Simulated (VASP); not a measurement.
Output of a VASP run:

File OUTCAR:
```
 ion  position               nearest neighbor table
   1  0.250  0.250  0.250-
   2  0.750  0.750  0.750-
   3  0.000  0.000  0.000-
  LATTYP: Found a face centered cubic cell.
 ALAT       =     6.5226465610
 Subroutine PRICEL returns:
 Original cell was already a primitive cell.
 Subroutine GETGRP returns: Found 48 space group operations
The static configuration has the point symmetry O_h .
The dynamic configuration has the point symmetry O_h .
 Subroutine INISYM returns: Found 48 space group operations
 Subroutine IBZKPT returns following result:
 Found     10 irreducible k-points:

 Following reciprocal coordinates:
            Coordinates               Weight
  0.000000  0.000000  0.000000      1.000000
  0.200000  0.000000  0.000000      8.000000
  0.400000  0.000000  0.000000      8.000000
  0.200000  0.200000  0.000000      6.000000
  0.400000  0.200000  0.000000     24.000000
 -0.400000  0.200000  0.000000     24.000000
 -0.200000  0.200000  0.000000     12.000000
  0.400000  0.400000  0.000000      6.000000
 -0.400000  0.400000  0.000000     12.000000
 -0.400000  0.400000  0.200000     24.000000
   k-points           NKPTS =     10   k-points in BZ     NKDIM =     10   number of bands    NBANDS=     14
   number of dos      NEDOS =    301   number of ions     NIONS =      3
   total plane-waves  NPLWV =  46656
   dimension x,y,z NGX =    36 NGY =   36 NGZ =   36
   dimension x,y,z NGXF=    72 NGYF=   72 NGZF=   72
   ions per type =               2   1
   PREC   = accura    normal or accurate (medium, high low for compatibility)
   ISTART =      0    job   : 0-new  1-cont  2-samecut
   ICHARG =      2    charge: 1-file 2-atom 10-const
   ISPIN  =      1    spin polarized calculation?
   LNONCOLLINEAR =      F non collinear calculations
   LSORBIT =      F    spin-orbit coupling
   INIWAV =      1    electr: 0-lowe 1-rand  2-diag
   ENCUT  =  520.0 eV  38.22 Ry    6.18 a.u.   8.58  8.58  8.58*2*pi/ulx,y,z
   NELM   =    100;   NELMIN=  2; NELMDL= -5     # of ELM steps
   EDIFF  = 0.1E-05   stopping-criterion for ELM
   LREAL  =      F    real-space projection
   NLSPLINE    = F    spline interpolate recip. space projectors
   LMAXMIX     =    2 max onsite mixed and CHGCAR
   VOSKOWN=      0    Vosko Wilk Nusair interpolation
   EDIFFG = -.2E-01   stopping-criterion for IOM
   NSW    =     60    number of steps for IOM
   NBLOCK =      1;   KBLOCK =     60    inner block; outer block
   IBRION =      2    ionic relax: 0-MD 1-quasi-New 2-CG
   NFREE  =      1    steps in history (QN), initial steepest desc. (CG)
   ISIF   =      3    stress and relaxation
   ISYM   =      2    0-nonsym 1-usesym 2-fastsym
   TEIN   =    0.0    initial temperature
   TEBEG  =    0.0;   TEEND  =   0.0 temperature during run
   SMASS  =  -3.00    Nose mass-parameter (am)
   PSTRESS=    0.0 pullay stress
   NELECT =      20.0000    total number of electrons
   EFERMI =   0.00;   METHOD = LEGACY
   ISMEAR =     0;   SIGMA  =   0.05  broadening in eV -4-tet -1-fermi 0-gaus
   IALGO  =     38    algorithm
   LDIAG  =      T    sub-space diagonalisation (order eigenvalues)
   IMIX   =      4    mixing-type and parameters
     AMIX     =   0.40;   BMIX     =  1.00
     AMIX_MAG =   1.60;   BMIX_MAG =  1.00
     AMIN     =   0.10
   GGA     = CX    functional components
   VOSKOWN =     0    Vosko Wilk Nusair interpolation
   LHFCALC =     F    Hartree Fock is set to
   LHFONE  =     F    Hartree Fock one center treatment
   AEXX    =    0.0000 exact exchange contribution
   LUSE_VDW   =     T    switch on vdW DFT
   IVDW    =     0    specifies the selected vdW correction
   LEPSILON=     F    determine dielectric tensor
   LRPA    =     F    only Hartree local field effects (RPA)
  energy-cutoff  :      520.00
  volume of cell :       69.38
      direct lattice vectors                 reciprocal lattice vectors
     0.000000000  3.261323281  3.261323281    -0.153312002  0.153312002  0.153312002
...
```

File OSZICAR:
```
       N       E                     dE             d eps       ncg     rms          rms(c)
DAV:   1     0.150918493047E+03    0.15092E+03   -0.10552E+04   280   0.149E+03
DAV:   2     0.814796243338E+01   -0.14277E+03   -0.14104E+03   292   0.377E+02
DAV:   3    -0.466648812442E+01   -0.12814E+02   -0.12161E+02   358   0.103E+02
DAV:   4    -0.497690440800E+01   -0.31042E+00   -0.30965E+00   346   0.163E+01
DAV:   5    -0.498179281371E+01   -0.48884E-02   -0.48878E-02   354   0.219E+00    0.367E+00
DAV:   6    -0.421750503964E+01    0.76429E+00   -0.16906E+00   320   0.663E+00    0.301E+00
DAV:   7    -0.416914203188E+01    0.48363E-01   -0.23465E-01   298   0.274E+00    0.194E+00
DAV:   8    -0.417754343276E+01   -0.84014E-02   -0.18957E-02   286   0.152E+00    0.524E-01
DAV:   9    -0.417769927331E+01   -0.15584E-03   -0.10217E-03   370   0.290E-01    0.295E-01
DAV:  10    -0.417922934361E+01   -0.15301E-02   -0.21996E-03   280   0.328E-01    0.744E-02
DAV:  11    -0.417926157748E+01   -0.32234E-04   -0.62671E-05   322   0.972E-02    0.127E-02
DAV:  12    -0.417928574609E+01   -0.24169E-04   -0.45614E-05   280   0.324E-02    0.272E-02
DAV:  13    -0.417928553127E+01    0.21482E-06   -0.48631E-06   322   0.154E-02
   1 F= -.41792855E+01 E0= -.41792855E+01  d E =-.417929E+01
       N       E                     dE             d eps       ncg     rms          rms(c)
DAV:   1    -0.419324723048E+01   -0.13961E-01   -0.32750E-01   340   0.101E+01    0.780E-01
DAV:   2    -0.418352770066E+01    0.97195E-02   -0.15410E-02   340   0.146E+00    0.355E-01
DAV:   3    -0.418127052204E+01    0.22572E-02   -0.40384E-03   322   0.899E-01    0.154E-01
DAV:   4    -0.418103539169E+01    0.23513E-03   -0.16553E-04   330   0.115E-01    0.618E-02
DAV:   5    -0.418100121395E+01    0.34178E-04   -0.10792E-05   298   0.336E-02    0.252E-02
DAV:   6    -0.418100037579E+01    0.83816E-06   -0.10081E-06   194   0.183E-02
   2 F= -.41810004E+01 E0= -.41810004E+01  d E =-.171484E-02
       N       E                     dE             d eps       ncg     rms          rms(c)
DAV:   1    -0.418223490231E+01   -0.12337E-02   -0.27033E-02   340   0.287E+00    0.223E-01
DAV:   2    -0.418143541106E+01    0.79949E-03   -0.12822E-03   340   0.421E-01    0.101E-01
DAV:   3    -0.418124798311E+01    0.18743E-03   -0.33395E-04   322   0.258E-01    0.451E-02
DAV:   4    -0.418122741483E+01    0.20568E-04   -0.13755E-05   330   0.332E-02    0.181E-02
DAV:   5    -0.418122425233E+01    0.31625E-05   -0.83269E-07   176   0.977E-03    0.649E-03
DAV:   6    -0.418122420820E+01    0.44136E-07   -0.22789E-07   146   0.952E-03
   3 F= -.41812242E+01 E0= -.41812242E+01  d E =-.193868E-02
```

**OUTCAR**
```
------------------------ aborting loop because EDIFF is reached ----------------------------------------
  FORCE on cell =-STRESS in cart. coord.  units (eV):
  Direction    XX          YY          ZZ          XY          YZ          ZX
  --------------------------------------------------------------------------------------
  Total        0.0499759      0.0499759      0.0499759     -0.0000000      0.0000000      0.0000000
  in kB        1.1383456      1.1383456      1.1383456     -0.0000000      0.0000000      0.0000000
  external PRESSURE =       1.1383456 kB  Pullay stress =       0.0000000 kB
  volume of cell :       70.34
      direct lattice vectors                 reciprocal lattice vectors
     0.000000000  3.276340293  3.276340293    -0.152609300  0.152609300  0.152609300
     3.276340293  0.000000000  3.276340293     0.152609300 -0.152609300  0.152609300
     3.276340293  3.276340293 -0.000000000     0.152609300  0.152609300 -0.152609300
 POSITION                                       TOTAL-FORCE (eV/Angst)
 -----------------------------------------------------------------------------------
      1.63817      1.63817      1.63817        -0.000000     -0.000000     -0.000000
      4.91451      4.91451      4.91451         0.000000      0.000000      0.000000
      0.00000      0.00000      0.00000         0.000000      0.000000      0.000000
 -----------------------------------------------------------------------------------
    total drift:                                0.000000      0.000000      0.000000
  FREE ENERGIE OF THE ION-ELECTRON SYSTEM (eV)
  ---------------------------------------------------
  free  energy   TOTEN  =        -4.1812242082 eV

  energy  without entropy=       -4.1812242082  energy(sigma->0) =       -4.18122421

 reached required accuracy - stopping structural energy minimisation
```
(Selected blocks of OUTCAR.)

POSCAR:
```
Na2S
1
   -0.0000000000     3.2613232805     3.2613232805
    3.2613232805    -0.0000000000     3.2613232805
    3.2613232805     3.2613232805     0.0000000000
Na S
2 1
Direct
  0.2500000000   0.2500000000   0.2500000000
  0.7500000000   0.7500000000   0.7500000000
  0.0000000000   1.0000000000   0.0000000000
```

### Question
Write an INCAR and KPOINTS that could have produced this output.

### Answer
One answer among several that fit: the input of the run itself, vdW-DF-cx, plane waves, VASP's PBE PAW potentials (set 64).

File KPOINTS:
```
Regular mesh
0
Gamma
  5 5 5
```

INCAR:
```
SYSTEM = Na2S
PREC = Accurate; ENCUT = 520; LREAL = .FALSE.
LASPH = .TRUE.
EDIFF = 1E-6; NELM = 100; ALGO = Normal
ISMEAR = 0; SIGMA = 0.05
GGA = CX; LUSE_VDW = .TRUE.; AGGAC = 0.0
IBRION = 2; NSW = 60; ISIF = 3
EDIFFG = -0.02
LWAVE = .FALSE.; LCHARG = .FALSE.
```

POTCAR, in this order: Na_pv S (PBE.64 set). Program: vasp_std.

The compound is Na2S in the antifluorite structure. This run relaxes it. Symmetry was kept, so distortions that lower it aren't found.
